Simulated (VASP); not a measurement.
Method: PBE GGA, VASP's PBE PAW potentials (set 64) (plane waves; VASP).

VASP input:

### KPOINTS
```
K-points
0
gamma
1 1 1
```

INCAR:
```
# general
SYSTEM    =Zn36HO36
PREC      =Normal
ENCUT     =400
LREAL     =Auto
LASPH     =.TRUE.
ISYM      =0
NELECT    =647.0

# electronic loop
EDIFF     =1E-6
NELM      =100
NELMIN    =4
ALGO      =Fast
LMAXMIX   =4

# smearing
ISMEAR    =0
SIGMA     =0.05

# functional
GGA       =PE

# spin
ISPIN     =2
MAGMOM    =73*0.0137
NUPDOWN   =1

# output
LWAVE     =.TRUE.
LCHARG    =.FALSE.
LORBIT    =11

# other
LHYPERFINE=.TRUE.
```

**POSCAR**
```
Zn36HO36
1.0
  4.9323206951  -8.5430314022   0.0000000000
  4.9323206951   8.5430314022   0.0000000000
  0.0000000000   0.0000000000  10.5847754187
Zn O H
36 36 1
Cart
  1.6503838425  -0.9689917504   2.6205228487
  1.6640682699   0.9370075318   0.0134245426
  1.5887890577  -1.1224021356   8.0416705510
  1.6286794953   0.9578331084   5.1074481751
  3.3068618514   1.9030411952   2.6207162960
  3.2958751001   3.8276399254   0.0316315831
  3.4121654885   2.0481839259   8.0524700079
  3.2944496949   3.7967636398   5.2719123388
  4.9443012873   4.7401773363   2.6547426888
  4.9148168083   6.6255994552   0.0272299296
  4.9451881896   4.7421154152   7.9329342931
  4.9359243117   6.6414225385   5.2725135508
  3.2875048404  -3.8036360916   2.6436169689
  3.3120480805  -1.9153690654   0.0144026552
  3.2884563985  -3.7767324933   7.9314132863
  3.2893226329  -1.9151861096   5.2706149364
  4.9364061847  -0.9513132736   2.6548464079
  4.9585776957   0.9377534931   0.0168495399
  4.9505930877  -0.9581298147   7.9518449820
  4.9463933227   0.9573628205   5.2701354535
  6.5816219115   1.9041322616   2.6454703641
  6.5850949484   3.7922454295  10.5747367118
  6.5588590537   1.8877893563   7.9308968731
  6.5820627085   3.7939913842   5.2901337640
  4.9321852620  -6.6441116703   2.6276073997
  4.9477854382  -4.7279966975   0.0275409865
  4.6583877879  -6.4842999225   8.0572087092
  4.9400681196  -4.7374096136   5.2682964239
  6.5803691232  -3.7903548396   2.6536175557
  6.5781288745  -1.8978422651   0.0088262970
  6.5843206288  -3.7762985500   7.9477546575
  6.5776312591  -1.8970542260   5.2878579695
  8.2187892623  -0.9550411492   2.6524933912
  8.2129201958   0.9284355259   0.0272182218
  8.2111777405  -0.9636058321   7.9473014618
  8.2179326637   0.9389953551   5.2680173542
  1.6479531002  -0.9650388795   4.6253499632
  1.6495023549   0.9454164846   2.0185451158
  1.6437686544  -0.9653158309   9.9909363429
  2.0351160299   0.7300979083   7.1577140358
  3.3028969077   1.9053160712   4.6257908762
  3.2925292017   3.8064559045   2.0235000015
  3.3018926083   1.9105592866   9.9979189510
  3.2880111180   3.8290780191   7.2826509403
  4.9427066418   4.7413726883   4.6558960913
  4.9278128213   6.6369178373   2.0200757759
  4.9405752184   4.7419561979   9.9367696248
  4.9102030115   6.6345405193   7.2829361216
  3.2919887688  -3.8051378711   4.6481499854
  3.3013440228  -1.9078080683   2.0119284530
  3.3043299560  -3.8068114783   9.9350321000
  3.2890106759  -1.8922627327   7.2915059856
  4.9308291939  -0.9480507412   4.6603119908
  4.9466424207   0.9441275069   2.0138595659
  4.9357919652  -0.9496104757   9.9474982124
  4.9188168834   0.9482042705   7.2914930213
  6.5852037322   1.8992364109   4.6502453909
  6.5818782688   3.7947660842   1.9969394309
  6.5919537018   1.8895700034   9.9343719932
  6.5906452509   3.7884603993   7.2991469709
  4.9228754771  -6.6387606709   4.6479223725
  4.9397623142  -4.7472896320   2.0185060156
  4.9493114937  -6.6536600799   9.9605432812
  4.9508390591  -4.7447731548   7.2842209112
  6.5820749871  -3.7951151448   4.6551236324
  6.5778665170  -1.8983497288   2.0115542918
  6.5824984145  -3.7967753249   9.9473646060
  6.5751153252  -1.8940882896   7.2933738153
  8.2233782545  -0.9534904686   4.6540478254
  8.2251004300   0.9453715807   2.0182165400
  8.2258079251  -0.9533561303   9.9470288517
  8.2300688849   0.9353882387   7.2844957333
  2.8701316886   0.2681541406   6.9050203866
```

POTCAR, in this order: Zn O H (PBE.64 set). Program: vasp_gam. Read from the step before: WAVECAR.

Output

**OUTCAR**
```
 ion  position               nearest neighbor table
   1  0.224  0.111  0.248-  46 1.99  50 1.99  37 2.00  38 2.01
   2  0.114  0.224  0.001-  39 2.00  43 2.00  38 2.01  63 2.01
   3  0.227  0.095  0.760-  48 1.95  39 1.96  52 2.01  40 2.10
   4  0.109  0.221  0.483-  61 1.95  37 1.98  41 1.98  40 2.10
   5  0.224  0.447  0.248-  54 1.99  42 1.99  41 2.01  38 2.01
   6  0.110  0.558  0.003-  42 1.99  67 2.00  47 2.00  43 2.01
   7  0.226  0.466  0.761-  44 1.94  43 1.95  56 2.01  40 2.11
   8  0.112  0.556  0.498-  45 2.00  65 2.00  41 2.00  44 2.01
   9  0.224  0.779  0.251-  42 2.00  46 2.00  45 2.00  58 2.00
  10  0.110  0.886  0.003-  46 1.99  71 2.00  47 2.00  39 2.01
  11  0.224  0.779  0.749-  44 2.00  48 2.00  47 2.00  60 2.00
  12  0.112  0.889  0.498-  69 2.00  45 2.00  37 2.00  48 2.01
  13  0.556  0.111  0.250-  50 2.00  58 2.00  62 2.00  49 2.00
  14  0.448  0.224  0.001-  50 2.00  55 2.00  51 2.00  39 2.01
  15  0.554  0.112  0.749-  52 1.99  60 2.00  51 2.00  64 2.03  27 3.04
  16  0.446  0.221  0.498-  49 1.99  53 2.00  37 2.00  52 2.02
  17  0.556  0.445  0.251-  50 2.00  54 2.00  66 2.00  53 2.01
  18  0.448  0.558  0.002-  54 2.00  55 2.00  59 2.00  43 2.01
  19  0.558  0.446  0.751-  68 1.99  55 2.00  52 2.02  56 2.02
  20  0.445  0.557  0.498-  57 1.99  53 2.00  41 2.00  56 2.02
  21  0.556  0.779  0.250-  54 2.00  58 2.00  70 2.00  57 2.00
  22  0.446  0.889  0.999-  47 2.00  51 2.01  58 2.01  59 2.01
  23  0.554  0.775  0.749-  56 2.00  60 2.00  59 2.00  72 2.03  27 3.04
  24  0.445  0.889  0.500-  45 2.00  57 2.00  49 2.00  60 2.01
  25  0.889  0.111  0.248-  70 1.99  62 1.99  38 2.00  61 2.02
  26  0.778  0.225  0.003-  62 1.99  67 2.00  51 2.00  63 2.03
  27  0.852  0.093  0.761-  64 1.93  72 1.93  63 1.93  15 3.04  23 3.04
  28  0.778  0.224  0.498-  65 1.99  49 1.99  61 2.00  64 2.02
  29  0.889  0.445  0.251-  66 2.00  42 2.00  65 2.00  62 2.00
  30  0.778  0.556  0.001-  66 2.00  55 2.00  67 2.01  71 2.01
  31  0.888  0.446  0.751-  68 1.99  44 2.00  67 2.00  64 2.01
  32  0.778  0.556  0.500-  69 2.00  65 2.00  53 2.00  68 2.01
  33  0.889  0.777  0.251-  66 2.00  46 2.00  69 2.00  70 2.00
  34  0.778  0.887  0.003-  70 1.99  71 2.00  59 2.00  63 2.03
  35  0.889  0.776  0.751-  68 1.99  48 2.00  71 2.00  72 2.01
  36  0.778  0.888  0.498-  69 1.99  57 1.99  61 2.00  72 2.02
  37  0.224  0.111  0.437-   4 1.98  12 2.00  16 2.00   1 2.00
  38  0.112  0.223  0.191-  25 2.00   2 2.01   5 2.01   1 2.01
  39  0.223  0.110  0.944-   3 1.96   2 2.00  10 2.01  14 2.01
...
```

OSZICAR:
```
       N       E                     dE             d eps       ncg     rms          rms(c)
DAV:   1    -0.325818767964E+03   -0.32582E+03   -0.12105E-05  1776   0.470E-02    0.765E-03
RMM:   2    -0.325818767275E+03    0.68849E-06   -0.60324E-06  1517   0.744E-03    0.199E-03
RMM:   3    -0.325818767206E+03    0.69471E-07   -0.49972E-07  1029   0.169E-03    0.944E-04
RMM:   4    -0.325818767184E+03    0.21726E-07   -0.11649E-07   938   0.802E-04
   1 F= -.32581877E+03 E0= -.32580448E+03  d E =-.285732E-01  mag=     1.0000
```

OUTCAR:
```
------------------------ aborting loop because EDIFF is reached ----------------------------------------
  FORCE on cell =-STRESS in cart. coord.  units (eV):
  Direction    XX          YY          ZZ          XY          YZ          ZX
  --------------------------------------------------------------------------------------
  Total      -32.3054144    -31.2044212    -33.7168293      0.3905465     -0.0696963      0.1387232
  in kB      -58.0244385    -56.0469212    -60.5595106      0.7014688     -0.1251830      0.2491637
  external PRESSURE =     -58.2102901 kB  Pullay stress =       0.0000000 kB
  volume of cell :      892.02
      direct lattice vectors                 reciprocal lattice vectors
     4.932320695 -8.543031402  0.000000000     0.101372159 -0.058527234  0.000000000
     4.932320695  8.543031402  0.000000000     0.101372159  0.058527234  0.000000000
     0.000000000  0.000000000 10.584775419     0.000000000  0.000000000  0.094475316
 POSITION                                       TOTAL-FORCE (eV/Angst)
 -----------------------------------------------------------------------------------
      1.65038     -0.96899      2.62052        -0.007121     -0.003882     -0.010323
      1.66407      0.93701      0.01342         0.002549      0.002022      0.007544
      1.58879     -1.12240      8.04167         0.014909      0.009410     -0.015275
      1.62868      0.95783      5.10745         0.008065     -0.001368      0.003862
      3.30686      1.90304      2.62072        -0.000253      0.010259     -0.008771
      3.29588      3.82764      0.03163        -0.000760     -0.000896     -0.000562
      3.41217      2.04818      8.05247         0.002739     -0.022026     -0.018163
      3.29445      3.79676      5.27191        -0.007159     -0.000807      0.004347
      4.94430      4.74018      2.65474         0.006187     -0.005292     -0.002289
      4.91482      6.62560      0.02723        -0.005133      0.003044      0.000027
      4.94519      4.74212      7.93293        -0.001419      0.004152      0.002677
      4.93592      6.64142      5.27251         0.007682      0.002076      0.002832
      3.28750     -3.80364      2.64362        -0.001830     -0.001655      0.004107
      3.31205     -1.91537      0.01440         0.002773      0.001387     -0.002790
      3.28846     -3.77673      7.93141        -0.000413     -0.005956     -0.001141
      3.28932     -1.91519      5.27061         0.000418      0.014910     -0.004239
      4.93641     -0.95131      2.65485         0.008363     -0.003134      0.005822
      4.95858      0.93775      0.01685         0.005894     -0.000854     -0.004146
      4.95059     -0.95813      7.95184        -0.001533     -0.002317      0.000988
      4.94639      0.95736      5.27014        -0.015314     -0.002532     -0.008911
      6.58162      1.90413      2.64547         0.002762      0.002586      0.001902
      6.58509      3.79225     10.57474         0.005320     -0.006581      0.000115
      6.55886      1.88779      7.93090        -0.014977     -0.003330     -0.005299
      6.58206      3.79399      5.29013         0.000903      0.003680      0.006161
      4.93219     -6.64411      2.62761        -0.008118      0.004884     -0.000404
      4.94779     -4.72800      0.02754        -0.000659      0.003471     -0.006593
      4.65839     -6.48430      8.05721        -0.007983      0.006919     -0.002769
      4.94007     -4.73741      5.26830        -0.001151      0.000489      0.002693
      6.58037     -3.79035      2.65362        -0.001523     -0.002644      0.003676
      6.57813     -1.89784      0.00883         0.005795      0.000821     -0.002496
      6.58432     -3.77630      7.94775        -0.000997      0.007099      0.002608
      6.57763     -1.89705      5.28786        -0.007905     -0.001266      0.010979
      8.21879     -0.95504      2.65249         0.000788      0.001161     -0.000125
      8.21292      0.92844      0.02722        -0.002626     -0.003227     -0.010266
      8.21118     -0.96361      7.94730        -0.006104     -0.002634      0.008878
      8.21793      0.93900      5.26802        -0.003952      0.006372      0.007741
      1.64795     -0.96504      4.62535        -0.002609     -0.006207      0.002810
      1.64950      0.94542      2.01855         0.006229     -0.000294      0.000991
      1.64377     -0.96532      9.99094         0.000049      0.002300      0.005761
      2.03512      0.73010      7.15771         0.014177     -0.019307     -0.012688
      3.30290      1.90532      4.62579         0.009950     -0.005352     -0.001337
      3.29253      3.80646      2.02350         0.002017      0.000066     -0.004354
      3.30189      1.91056      9.99792        -0.004945     -0.001559      0.005014
      3.28801      3.82908      7.28265        -0.001656      0.001634      0.000103
      4.94271      4.74137      4.65590         0.002314      0.001350     -0.002011
      4.92781      6.63692      2.02008        -0.004783     -0.000466     -0.000061
      4.94058      4.74196      9.93677         0.006900     -0.002397      0.005228
      4.91020      6.63454      7.28294        -0.000663     -0.005893     -0.000430
      3.29199     -3.80514      4.64815        -0.000142     -0.007320      0.005567
      3.30134     -1.90781      2.01193         0.004521      0.006017     -0.006841
      3.30433     -3.80681      9.93503        -0.005213     -0.008903     -0.002907
      3.28901     -1.89226      7.29151         0.002259      0.017075      0.001928
      4.93083     -0.94805      4.66031         0.000347      0.002455     -0.012377
      4.94664      0.94413      2.01386         0.001355     -0.005751     -0.004040
      4.93579     -0.94961      9.94750         0.004505     -0.009221      0.011697
      4.91882      0.94820      7.29149         0.007638      0.004664      0.014582
      6.58520      1.89924      4.65025         0.007901      0.002928     -0.000115
      6.58188      3.79477      1.99694        -0.003513     -0.002091      0.001846
      6.59195      1.88957      9.93437         0.007331      0.010546     -0.003074
      6.59065      3.78846      7.29915         0.004674     -0.000207      0.008116
      4.92288     -6.63876      4.64792        -0.002117      0.001132      0.007467
      4.93976     -4.74729      2.01851         0.002145      0.004751      0.002458
      4.94931     -6.65366      9.96054        -0.007808      0.004312     -0.006195
      4.95084     -4.74477      7.28422        -0.002707      0.003647      0.004356
      6.58207     -3.79512      4.65512        -0.004305      0.003179     -0.000663
      6.57787     -1.89835      2.01155        -0.000481      0.004551      0.000919
      6.58250     -3.79678      9.94736         0.006854     -0.001119      0.003966
      6.57512     -1.89409      7.29337         0.002104     -0.002173     -0.000501
      8.22338     -0.95349      4.65405        -0.003968      0.000993     -0.002053
      8.22510      0.94537      2.01822        -0.006588     -0.006524      0.005953
      8.22581     -0.95336      9.94703         0.000680     -0.004956      0.005528
      8.23007      0.93539      7.28450        -0.006146      0.005167      0.000970
      2.87013      0.26815      6.90502        -0.014521     -0.001369     -0.008011
 -----------------------------------------------------------------------------------
    total drift:                               -0.065469      0.035777     -0.017320
  FREE ENERGIE OF THE ION-ELECTRON SYSTEM (eV)
  ---------------------------------------------------
  free  energy   TOTEN  =      -325.8187671840 eV

  energy  without entropy=     -325.7901940201  energy(sigma->0) =     -325.80448060

 total charge

# of ion       s       p       d       tot
------------------------------------------
    1        0.438   0.457   9.885  10.780
    2        0.434   0.450   9.887  10.771
    3        0.451   0.460   9.888  10.798
    4        0.445   0.456   9.887  10.788
    5        0.438   0.457   9.885  10.780
    6        0.439   0.456   9.886  10.780
    7        0.452   0.460   9.887  10.799
    8        0.436   0.452   9.885  10.773
    9        0.438   0.455   9.884  10.777
   10        0.438   0.455   9.886  10.780
   11        0.439   0.456   9.887  10.782
...
```
(Selected blocks of OUTCAR.)

At this cut-off the stress carries a Pulay error, which pulls relaxed volumes low. The cell is charged, with a uniform compensating background.  The supercell is sampled at Γ alone, which is coarse: total energies, pressure and levels can be off, energies of defects by several tenths of an eV.

The cell is a supercell with a defect, built from ZnO (wurtzite): H_i, charge +2. Interstitial hydrogen is a donor with only one electron to give, so the second is taken from the valence band: the unpaired spin is a hole spread over the host, not a level of the defect.
